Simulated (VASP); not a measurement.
Input of a VASP 6.6.1 run:

File INCAR:

```
PREC     = Accurate       # precision mode
ENCUT    = 520            # plane-wave cutoff, eV
EDIFF    = 1E-6           # SCF threshold, eV
ISMEAR   = 0              # smearing method
SIGMA    = 0.05           # smearing width, eV
LREAL    = F              # projectors in reciprocal space
LASPH    = T              # aspherical terms in the spheres
NELM     = 80             # most SCF steps
ALGO     = Normal         # electronic algorithm
ISIF     = 2              # what is computed and relaxed
LWAVE    = F              # write WAVECAR
LCHARG   = F              # write CHGCAR
MAGMOM   = 0 0 0 0 0 0 0 0 0 0 0 0 0 0 0 # initial moments
LORBIT   = 11             # projections on sites
LSORBIT  = T              # spin-orbit coupling
GGA_COMPAT= F            
LMAXMIX  = 4              # l up to which the mixer works
GGA      = PE             # functional
IVDW     = 2              # dispersion correction
```

File KPOINTS:

```
Automatic mesh
0
Gamma
  5 5 5
```

Contents of POSCAR:

```
Si4W
4.454
    0.999994449933      0.000000000000      0.000000000000
   -0.499997224966      0.866020597216      0.000000000000
    0.000000000000      0.000000000000      1.017377123934
Si W
4 1
Direct
    0.3333333300      0.6666666700      0.8179659200
    0.3333333300      0.6666666700      0.1820340800
    0.6666666700      0.3333333300      0.1820340800
    0.6666666700      0.3333333300      0.8179659200
    0.0000000000      0.0000000000      0.0000000000
```

Potentials or basis: VASP PAW PBE potentials, release 64 (Si, W_sv).

The run is started by

```sh
$ cat potpaw_PBE.64/Si/POTCAR potpaw_PBE.64/W_sv/POTCAR > POTCAR
$ mpirun -np 1 vasp_ncl > vasp.out
```

**Question.** Estimate the dispersion energy per atom.

**Answer.** -0.501 eV.

**Question.** Predict the pressure.

**Answer.** 47.7 GPa.

**Question.** What does it give for the Hirshfeld charges?

**Answer.** Si -0.08; W +0.30 e.

**Question.** What does it give for the largest force?

**Answer.** 26.457 eV/Å.

Forces on the atoms (eV/Å):
```
Si    0.000   0.000 -26.457
Si    0.000   0.000  26.457
Si    0.000   0.000  26.457
Si    0.000   0.000 -26.457
W     0.000   0.000   0.000
```

Caveat: the pressure on the cell as given is tens of GPa; forces of over 1 eV/Å show positions far from the minimum, so gaps and moduli don't describe the material at rest.

Cost: the VASP run behind this (5 atoms in its input) needed 2.5 min on one MPI rank of Intel Xeon Platinum 8375C (Ice Lake). The host was shared with other jobs, which can slow a run.
